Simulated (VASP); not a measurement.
Data:

```yaml
crystal:
  lattice:
    - [3.14226, 0.00000, 0.00000]
    - [0.00000, 3.14226, 0.00000]
    - [0.00000, 0.00000, 3.14226]
  atoms:
    - { symbol: Sc, position: [0.50000, 0.50000, 0.50000] }
    - { symbol: Co, position: [0.00000, 0.00000, 0.00000] }
```

Level of theory: r2SCAN meta-GGA, VASP's PBE PAW potentials (set 64) (plane waves; VASP 6.6.1). Run with 480 eV cut-off, 10×10×10 Γ-centred mesh, first-order Methfessel-Paxton smearing of 0.10 eV, potentials Sc_sv Co.

The run has a spin-polarised start.

Each relaxation starts from this cell; other phases were not tried.

### Question
The cell is relaxed at 15 GPa. What happens?

### Answer
The volume per atom goes from 15.51 to 13.84 Å³ (-10.8 %), and the cell becomes a = 3.0250 Å, b = 3.0250 Å, c = 3.0250 Å, α = 90.00°, β = 90.00°, γ = 90.00°, space group Pm-3m.

### Question
The cell is relaxed at 20 GPa. What happens?

### Answer
The volume per atom goes from 15.51 to 13.44 Å³ (-13.4 %), and the cell becomes a = 2.995 Å, b = 2.995 Å, c = 2.995 Å, α = 90.00°, β = 90.00°, γ = 90.00°, space group Pm-3m.

Failed runs are left out, and for metals the shear rows, which the mesh's noise covers.

The structure comes from a computed database's ScCo entry (Pm-3m); how it stands against other phases isn't given here. The cell was not relaxed at this level. The spin order is the one that the start imposed; others were not tried in this run.
